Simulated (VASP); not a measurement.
Consider the following.

```yaml
crystal:
  lattice:
    - [0.00000, 3.04927, 3.04927]
    - [3.04927, 0.00000, 3.04927]
    - [12.18773, 12.18773, 0.00936]
  atoms:
    - { symbol: Hg, position: [0.00047, 0.00047, 0.99965] }
    - { symbol: Se, position: [0.24835, 0.24835, 0.06373] }
    - { symbol: Se, position: [0.25006, 0.25006, 0.31245] }
    - { symbol: Se, position: [0.25040, 0.25040, 0.56220] }
    - { symbol: Se, position: [0.25186, 0.25186, 0.81110] }
    - { symbol: Cd, position: [0.99866, 0.99866, 0.25100] }
    - { symbol: Cd, position: [0.99994, 0.99994, 0.50005] }
    - { symbol: Cd, position: [0.00026, 0.00026, 0.74981] }
```

Level of theory: PBEsol GGA, VASP's PBE PAW potentials (set 64) (plane waves; VASP). Run with 400 eV cut-off, 10×10×3 Γ-centred mesh, tetrahedra with Blöchl corrections, potentials Hg Se Cd.

Unless said otherwise, spin-orbit coupling is left out, though it shifts the bands of the heavy elements here.

**Question.** Tabulate the total density of states (states/eV per cell) against energy (eV; zero at the valence-band maximum or, without a gap, the Fermi level).

**Answer.** 
(E (eV), DOS (states/eV)): (-9.92, 0.00); (-9.70, 0.00); (-9.48, 0.00); (-9.27, 0.00); (-9.05, 0.00); (-8.83, 0.00); (-8.51, 0.00); (-8.29, 0.00); (-8.07, 12.9); (-7.85, 41.5); (-7.63, 26.0); (-7.42, 12.6); (-7.20, 0.00); (-6.98, 0.00); (-6.76, 0.00); (-6.55, 11.3); (-6.33, 9.19); (-6.11, 19.4); (-5.79, 2.23); (-5.57, 0.00); (-5.35, 0.00); (-5.13, 0.00); (-4.92, 3.70); (-4.70, 2.39); (-4.48, 4.66); (-4.26, 7.21); (-4.04, 6.09); (-3.83, 4.13); (-3.61, 2.44); (-3.39, 1.84); (-3.06, 1.08); (-2.85, 1.00); (-2.63, 5.02); (-2.41, 7.03); (-2.19, 6.83); (-1.98, 9.26); (-1.76, 8.28); (-1.54, 7.82); (-1.32, 8.59); (-1.11, 8.41); (-0.89, 7.29); (-0.67, 4.36); (-0.34, 2.01); (-0.13, 1.12); (0.09, 0.00); (0.31, 0.01); (0.53, 0.03); (0.74, 0.06); (0.96, 0.15); (1.18, 0.24); (1.40, 0.31); (1.61, 0.52); (1.83, 0.99); (2.05, 2.02); (2.38, 2.35); (2.59, 2.24); (2.81, 2.78); (3.03, 4.24); (3.25, 4.67); (3.46, 6.41)
Within 2 eV below the Fermi level the largest weight inside VASP's projection spheres is Se p.

The structure was generated: Cd3HgSe4 was put into an ordered model structure (R3m), which need not be its known phase. It was relaxed first.
